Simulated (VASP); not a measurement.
OSZICAR of a VASP run on MnSb (NiAs type):

### OSZICAR
```
       N       E                     dE             d eps       ncg     rms          rms(c)
DAV:   1     0.262966598790E+03    0.26297E+03   -0.16862E+04 12392   0.113E+03
DAV:   2    -0.156913040402E+02   -0.27866E+03   -0.26854E+03 11074   0.335E+02
DAV:   3    -0.301428991632E+02   -0.14452E+02   -0.14054E+02 12326   0.839E+01
DAV:   4    -0.304594912978E+02   -0.31659E+00   -0.31537E+00 12004   0.121E+01
DAV:   5    -0.304657379069E+02   -0.62466E-02   -0.62446E-02 12116   0.200E+00    0.151E+01
DAV:   6    -0.320862621888E+02   -0.16205E+01   -0.38347E+01 11370   0.593E+01    0.231E+01
DAV:   7    -0.279865002916E+02    0.40998E+01   -0.15749E+01 11018   0.424E+01    0.643E+00
DAV:   8    -0.281289086491E+02   -0.14241E+00   -0.87548E-01 11100   0.508E+00    0.292E+00
DAV:   9    -0.281238764032E+02    0.50322E-02   -0.19811E-01 11628   0.360E+00    0.143E+00
DAV:  10    -0.281268855722E+02   -0.30092E-02   -0.19509E-02 11278   0.789E-01    0.917E-01
DAV:  11    -0.281277813293E+02   -0.89576E-03   -0.23388E-03 12138   0.413E-01    0.476E-01
DAV:  12    -0.281284108453E+02   -0.62952E-03   -0.21963E-03 12150   0.414E-01    0.149E-01
DAV:  13    -0.281284376639E+02   -0.26819E-04   -0.25625E-04 11552   0.116E-01    0.903E-02
DAV:  14    -0.281284442991E+02   -0.66352E-05   -0.36735E-05 11426   0.429E-02    0.388E-02
DAV:  15    -0.281284456414E+02   -0.13422E-05   -0.23773E-06  9120   0.163E-02    0.170E-02
DAV:  16    -0.281284449440E+02    0.69732E-06   -0.84341E-07  5572   0.803E-03
   1 F= -.28128445E+02 E0= -.28128040E+02  d E =-.121473E-02  mag=     6.9395
```

**Question.** Which electronic solver shows in the log?

**Answer.** It is blocked Davidson (ALGO = Normal, or the opening steps of other solvers). The INCAR had ALGO = Normal.

**Question.** How was spin treated?

**Answer.** Collinear spin (ISPIN = 2): the summary line carries one mag value, 6.94 μB in the cell.

**Question.** Can the final energy be trusted as converged?

**Answer.** Self-consistency was reached. It stopped with EDIFF = 1E-6, NELM = 100 (PBEsol GGA, plane waves, VASP's PBE PAW potentials (set 64)). The moments were started parallel, and other spin orders were not tried in this run.

The compound is MnSb in the NiAs type structure. The cell was not relaxed at this level, atoms are displaced from their ideal sites. The run is one of a series of settings (GGA = PS against the base run), some of them coarse on purpose.
